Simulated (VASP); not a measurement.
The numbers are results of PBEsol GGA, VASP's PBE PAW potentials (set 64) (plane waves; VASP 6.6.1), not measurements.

Input for VASP

### POSCAR
```
ZrB2
1
    1.5773694155    -2.7320844332     0.0000000000
    1.5773694155     2.7320844332     0.0000000000
    0.0000000000     0.0000000000     3.5119726415
Zr B
1 2
Direct
  0.0000000000   0.0000000000   0.0000000000
  0.3333330000   0.6666670000   0.5000000000
  0.6666670000   0.3333330000   0.5000000000
```

INCAR:
```
ISIF = 2
LREAL = .False.   ! projection in real space or not
GGA = PS
ISMEAR = 1   ! Methfessel-Paxton
SYSTEM = ZrB2
ENCUT = 600   ! plane-wave cut-off (eV)
NELM = 100   ! most electronic steps
EDIFF = 1E-7   ! SCF stop (eV)
PREC = Accurate
LCHARG = .False.
SIGMA = 0.1   ! width (eV)
LASPH = .True.
LMAXMIX = 4   ! l cut-off of mixed one-centre charges
LWAVE = .False.
ALGO = Normal   ! blocked Davidson
```

File KPOINTS:
```
kpoints
0
G
10 10 8
0 0 0
```

POTCAR, in this order: Zr_sv B (PBE.64 set). Program: vasp_std.

Output of the run:

### OSZICAR
```
       N       E                     dE             d eps       ncg     rms          rms(c)
DAV:   1     0.123860724271E+03    0.12386E+03   -0.10694E+04  1820   0.154E+03
DAV:   2    -0.224577993870E+02   -0.14632E+03   -0.14083E+03  2098   0.356E+02
DAV:   3    -0.288157532871E+02   -0.63580E+01   -0.62768E+01  2933   0.662E+01
DAV:   4    -0.289667156383E+02   -0.15096E+00   -0.15089E+00  2328   0.948E+00
DAV:   5    -0.289709207164E+02   -0.42051E-02   -0.42050E-02  2767   0.123E+00    0.231E+01
DAV:   6    -0.264466970044E+02    0.25242E+01   -0.72318E+00  2163   0.195E+01    0.962E+00
DAV:   7    -0.264048794404E+02    0.41818E-01   -0.87445E-01  2784   0.623E+00    0.331E+00
DAV:   8    -0.264033413057E+02    0.15381E-02   -0.10160E-01  2162   0.299E+00    0.785E-01
DAV:   9    -0.264004365000E+02    0.29048E-02   -0.16440E-02  2279   0.108E+00    0.133E-01
DAV:  10    -0.264003921162E+02    0.44384E-04   -0.78671E-04  2336   0.270E-01    0.417E-02
DAV:  11    -0.264004010021E+02   -0.88859E-05   -0.27382E-05  2441   0.607E-02    0.127E-02
DAV:  12    -0.264004008371E+02    0.16504E-06   -0.13162E-06  2350   0.130E-02    0.410E-03
DAV:  13    -0.264004008684E+02   -0.31337E-07   -0.59746E-07  2220   0.655E-03
   1 F= -.26400401E+02 E0= -.26400314E+02  d E =-.259976E-03
```

**OUTCAR**
```
------------------------ aborting loop because EDIFF is reached ----------------------------------------
  FORCE on cell =-STRESS in cart. coord.  units (eV):
  Direction    XX          YY          ZZ          XY          YZ          ZX
  --------------------------------------------------------------------------------------
  Total       -0.0009354     -0.0009354      0.0110194      0.0000000      0.0000000      0.0000000
  in kB       -0.0495122     -0.0495122      0.5832589      0.0000000      0.0000000      0.0000000
  external PRESSURE =       0.1614115 kB  Pullay stress =       0.0000000 kB
  volume of cell :       30.27
      direct lattice vectors                 reciprocal lattice vectors
     1.577369415 -2.732084433  0.000000000     0.316983450 -0.183010449  0.000000000
     1.577369415  2.732084433  0.000000000     0.316983450  0.183010449  0.000000000
     0.000000000  0.000000000  3.511972641     0.000000000  0.000000000  0.284740259
 POSITION                                       TOTAL-FORCE (eV/Angst)
 -----------------------------------------------------------------------------------
      0.00000      0.00000      0.00000         0.000000      0.000000     -0.000000
      1.57737      0.91070      1.75599        -0.000000     -0.000000     -0.000000
      1.57737     -0.91070      1.75599         0.000000      0.000000      0.000000
 -----------------------------------------------------------------------------------
    total drift:                                0.000000      0.000000      0.000000
  FREE ENERGIE OF THE ION-ELECTRON SYSTEM (eV)
  ---------------------------------------------------
  free  energy   TOTEN  =       -26.4004008684 eV

  energy  without entropy=      -26.4001408924  energy(sigma->0) =      -26.40031421
```
(Selected blocks of OUTCAR.)

File OUTCAR:
```
 val. band max:       10.4575186301   @ k =   0.2000   0.2000   0.1250

 cond. band min:      10.6582284085   @ k =   0.1000   0.0000   0.5000


 Fermi energy:        10.4701736672

 k-point     1 :       0.0000    0.0000    0.0000
  band No.  band energies     occupation
      1     -37.8561      2.00000
      2     -16.0863      2.00000
      3     -15.5078      2.00000
      4     -15.5078      2.00000
      5      -2.1649      2.00000
      6       7.9398      2.00000
      7       7.9398      2.00000
      8       7.9455      2.00000
      9       8.2967      2.00000
     10      14.0640      0.00000
     11      14.0640      0.00000
     12      14.8830      0.00000
     13      14.8830      0.00000

 k-point     2 :       0.1000    0.0000    0.0000
  band No.  band energies     occupation
      1     -37.8443      2.00000
      2     -16.0687      2.00000
      3     -15.6106      2.00000
      4     -15.5301      2.00000
      5      -1.9617      2.00000
      6       7.3743      2.00000
      7       7.9484      2.00000
      8       8.0685      2.00000
      9       8.1366      2.00000
     10      13.8212      0.00000
     11      13.9367      0.00000
     12      14.2405      0.00000
     13      14.3775      0.00000

 k-point     3 :       0.2000    0.0000    0.0000
  band No.  band energies     occupation
      1     -37.8131      2.00000
      2     -16.0224      2.00000
      3     -15.8714      2.00000
      4     -15.5877      2.00000
      5      -1.3864      2.00000
      6       6.1235      2.00000
      7       7.5740      2.00000
      8       7.9121      2.00000
      9       8.4884      2.00000
     10      12.8488      0.00000
     11      13.6273      0.00000
     12      13.9876      0.00000
     13      14.6047      0.00000

 k-point     4 :       0.3000    0.0000    0.0000
  band No.  band energies     occupation
      1     -37.7743      2.00000
      2     -16.1789      2.00000
      3     -15.9645      2.00000
...
```

The compound is ZrB2 in the AlB2 type structure. It was relaxed first. It is a metal: the "val. band max" and "cond. band min" in OUTCAR are only the levels on this k-mesh next to the Fermi energy, and their distance is no band gap.
